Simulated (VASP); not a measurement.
Calculation: PBE GGA, VASP's PBE PAW potentials (set 64) (plane waves; VASP).

VASP input:

KPOINTS:
```
Automatic mesh
0
Gamma
14 14 6
0 0 0
```

POSCAR:
```
Cd
1
    1.5038082217    -2.6046725494     0.0000000000
    1.5038082217     2.6046725494     0.0000000000
    0.0000000000     0.0000000000     5.9337885937
Cd
2
Direct
  0.3333330000   0.6666670000   0.2500000000
  0.6666670000   0.3333330000   0.7500000000
```

INCAR:
```
SYSTEM  =  Cd
PREC  =  Accurate; ENCUT  =  500; LREAL  =  F
LASPH  =  T
EDIFF  =  1E-6; NELM  =  100; ALGO  =  Normal
LMAXMIX  =  4
ISMEAR  =  1; SIGMA  =  0.1
GGA  =  PE
IBRION  =  2; NSW  =  40; ISIF  =  3
EDIFFG  =  -0.02; PSTRESS  =  50
LWAVE  =  F; LCHARG  =  F
```

POTCAR, in this order: Cd (PBE.64 set). Program: vasp_std.

Energy and stress use the plane-wave basis of the starting cell.

Q: Estimate the energy per atom (σ→0), volume per atom, band gap (on the k-mesh).

A: 
```yaml
energy per atom (σ→0): -0.714 eV/atom
band gap (on the k-mesh): none (metal, semimetal or under 0.01 eV)
volume_per_atom: 20.73 Å^3/atom
```

**OSZICAR**
```
...
  18 F= -.13376945E+00 E0= -.13410031E+00  d E =-.701435E-02
       N       E                     dE             d eps       ncg     rms          rms(c)
DAV:   1    -0.142810930458E+01   -0.97823E-03   -0.95643E-03  3216   0.990E-01    0.947E-02
DAV:   2    -0.142792546265E+01    0.18384E-03   -0.31284E-04  3416   0.260E-01    0.430E-02
DAV:   3    -0.142787673597E+01    0.48727E-04   -0.45587E-05  3320   0.762E-02    0.248E-02
DAV:   4    -0.142786480814E+01    0.11928E-04   -0.16443E-05  3480   0.438E-02    0.584E-03
DAV:   5    -0.142786480461E+01    0.35316E-08   -0.15943E-06  1672   0.161E-02
  19 F= -.13381094E+00 E0= -.13409675E+00  d E =-.414908E-04
```

The crystal is elemental Cd in the hcp structure. This run relaxes it under an external pressure of 5 GPa. F and E0 in the OSZICAR's summary lines include the pressure–volume term (they are enthalpies per cell); the energy per atom given above leaves it out. Symmetry was kept, so distortions that lower it aren't found.
